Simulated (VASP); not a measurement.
A convergence study with VASP on AlN (wurtzite): one setting is varied, all else stays as given below, so the limit is that of these other settings. ε∞ is the independent-particle value.

```xyz
4
Lattice="1.5550 -2.6933 0.0000 1.5550 2.6933 0.0000 0.0000 0.0000 4.9800" Properties=species:S:1:pos:R:3 pbc="T T T"
Al     1.5550    -0.8978     2.4900
Al     1.5550     0.8978     0.0000
N      1.5550    -0.8978     4.3924
N      1.5550     0.8978     1.9024
```

The numbers are results of LDA (Ceperley-Alder, Perdew-Zunger), VASP's LDA PAW potentials (set 64) (plane waves; VASP), not measurements. The tightest run used: 700 eV cut-off, 7×7×4 Γ-centred mesh, Gaussian smearing of 0.050 eV, potentials Al N.

### Question
The settings run are NBANDS = 9; NBANDS = 10; NBANDS = 12; NBANDS = 16; NBANDS = 24; NBANDS = 40; NBANDS = 72; NBANDS = 136. From which on does the mean ε∞ stay within 0.3  of the tightest run?

### Answer
From NBANDS = 16 on: it is off by 0.22 there and by no more than 0.3 in any finer run, while NBANDS = 12 is off by 0.82.
```
setting       mean ε∞  bands  difference judged ()
------------  -------  -----  --------------------
NBANDS = 9       2.42      9                  2.32
NBANDS = 10      3.18     10                  1.55
NBANDS = 12      3.92     12                  0.82
NBANDS = 16      4.52     16                  0.22
NBANDS = 24      4.67     24                  0.06
NBANDS = 40      4.72     40                  0.02
NBANDS = 72      4.73     72                  0.00
NBANDS = 136     4.74    136                  0.00
```

The compound is AlN in the wurtzite structure. The cell was not relaxed at this level.
